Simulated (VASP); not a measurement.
These are PBEsol GGA, VASP's PBE PAW potentials (set 64) (plane waves; VASP) values and carry that method's errors.

VASP ran on this input.

### KPOINTS
```
Automatic mesh
0
Gamma
6 6 6
0 0 0
```

File POSCAR:
```
SrTe
1
   -0.0000000000     3.3086566580     3.3086566580
    3.3086566580     0.0000000000     3.3086566580
    3.3086566580     3.3086566580     0.0000000000
Sr Te
1 1
Direct
  0.0000000000   0.0000000000   0.0000000000
  0.5000000000   0.5000000000   0.5000000000
```

**INCAR**
```
ALGO  =  Normal
EDIFF  =  1E-6
EDIFFG  =  -0.01
ENCUT  =  400
GGA  =  PS
IBRION  =  2
ISIF  =  3
ISMEAR  =  0
LASPH  =  .True.
LCHARG  =  .False.
LMAXMIX  =  4
LREAL  =  .False.
LWAVE  =  .False.
NELM  =  100
NSW  =  60
PREC  =  Accurate
SIGMA  =  0.05
SYSTEM  =  SrTe
```

POTCAR, in this order: Sr_sv Te (PBE.64 set). Program: vasp_std.

Output

**OSZICAR**
```
       N       E                     dE             d eps       ncg     rms          rms(c)
DAV:   1     0.589784249258E+02    0.58978E+02   -0.60871E+03   384   0.943E+02
DAV:   2    -0.553880525092E+01   -0.64517E+02   -0.61774E+02   464   0.185E+02
DAV:   3    -0.880979344156E+01   -0.32710E+01   -0.32592E+01   556   0.385E+01
DAV:   4    -0.894022792520E+01   -0.13043E+00   -0.13032E+00   576   0.718E+00
DAV:   5    -0.894235497969E+01   -0.21271E-02   -0.21269E-02   524   0.951E-01    0.166E+01
DAV:   6    -0.884069120151E+01    0.10166E+00   -0.17275E-01   460   0.243E+00    0.991E+00
DAV:   7    -0.883335100407E+01    0.73402E-02   -0.18754E-01   524   0.288E+00    0.837E-01
DAV:   8    -0.883153331943E+01    0.18177E-02   -0.24319E-02   468   0.788E-01    0.270E-01
DAV:   9    -0.883168738475E+01   -0.15407E-03   -0.85877E-04   500   0.234E-01    0.917E-02
DAV:  10    -0.883176291941E+01   -0.75535E-04   -0.83172E-05   500   0.651E-02    0.179E-02
DAV:  11    -0.883177012436E+01   -0.72050E-05   -0.87453E-06   516   0.222E-02    0.199E-02
DAV:  12    -0.883177007995E+01    0.44411E-07   -0.42950E-07   328   0.497E-03
   1 F= -.88317701E+01 E0= -.88317701E+01  d E =-.883177E+01
```

### OUTCAR
```
------------------------ aborting loop because EDIFF is reached ----------------------------------------
  FORCE on cell =-STRESS in cart. coord.  units (eV):
  Direction    XX          YY          ZZ          XY          YZ          ZX
  --------------------------------------------------------------------------------------
  Total       -0.0191997     -0.0191997     -0.0191997      0.0000000     -0.0000000      0.0000000
  in kB       -0.4246390     -0.4246390     -0.4246390      0.0000000     -0.0000000      0.0000000
  external PRESSURE =      -0.4246390 kB  Pullay stress =       0.0000000 kB
  volume of cell :       72.44
      direct lattice vectors                 reciprocal lattice vectors
     0.000000000  3.308656658  3.308656658    -0.151118732  0.151118732  0.151118732
     3.308656658  0.000000000  3.308656658     0.151118732 -0.151118732  0.151118732
     3.308656658  3.308656658  0.000000000     0.151118732  0.151118732 -0.151118732
 POSITION                                       TOTAL-FORCE (eV/Angst)
 -----------------------------------------------------------------------------------
      0.00000      0.00000      0.00000        -0.000000      0.000000      0.000000
      3.30866      3.30866      3.30866         0.000000     -0.000000     -0.000000
 -----------------------------------------------------------------------------------
    total drift:                                0.000000     -0.000000     -0.000000
  FREE ENERGIE OF THE ION-ELECTRON SYSTEM (eV)
  ---------------------------------------------------
  free  energy   TOTEN  =        -8.8317700799 eV

  energy  without entropy=       -8.8317700799  energy(sigma->0) =       -8.83177008

 reached required accuracy - stopping structural energy minimisation
```
(Selected blocks of OUTCAR.)

OUTCAR:
```
 val. band max:        2.8798548922   @ k =   0.0000   0.0000   0.0000

 cond. band min:       4.4332358790   @ k =   0.5000   0.5000   0.0000


 Fermi energy:         3.2000330694

 k-point     1 :       0.0000    0.0000    0.0000
  band No.  band energies     occupation
      1     -31.6500      2.00000
      2     -13.6658      2.00000
      3     -13.6658      2.00000
      4     -13.6658      2.00000
      5      -7.2008      2.00000
      6       2.8799      2.00000
      7       2.8799      2.00000
      8       2.8799      2.00000
      9       5.6669      0.00000
     10       6.0687      0.00000
     11       6.0687      0.00000
     12       6.0687      0.00000

 k-point     2 :       0.1667    0.0000    0.0000
  band No.  band energies     occupation
      1     -31.6488      2.00000
      2     -13.7034      2.00000
      3     -13.6673      2.00000
      4     -13.6673      2.00000
      5      -7.0424      2.00000
      6       1.7934      2.00000
      7       2.4924      2.00000
      8       2.4924      2.00000
      9       5.9421      0.00000
     10       6.4346      0.00000
     11       6.4346      0.00000
     12       7.0895      0.00000

 k-point     3 :       0.3333    0.0000    0.0000
  band No.  band energies     occupation
      1     -31.6463      2.00000
      2     -13.7762      2.00000
      3     -13.6705      2.00000
      4     -13.6705      2.00000
      5      -6.7003      2.00000
      6       0.4573      2.00000
      7       1.9349      2.00000
      8       1.9349      2.00000
      9       6.1981      0.00000
     10       7.3358      0.00000
     11       7.3358      0.00000
     12       8.5384      0.00000

 k-point     4 :       0.5000    0.0000    0.0000
  band No.  band energies     occupation
      1     -31.6450      2.00000
      2     -13.8114      2.00000
      3     -13.6720      2.00000
      4     -13.6720      2.00000
      5      -6.5123      2.00000
      6      -0.0784      2.00000
...
```

Unless said otherwise, spin-orbit coupling is left out, though it shifts the bands of the heavy elements here.

The structure was generated: SrTe was put into the rock salt type (Fm-3m), which need not be its known phase. It was relaxed first, which changed the volume by -22 %. The start is the result of an earlier pass.
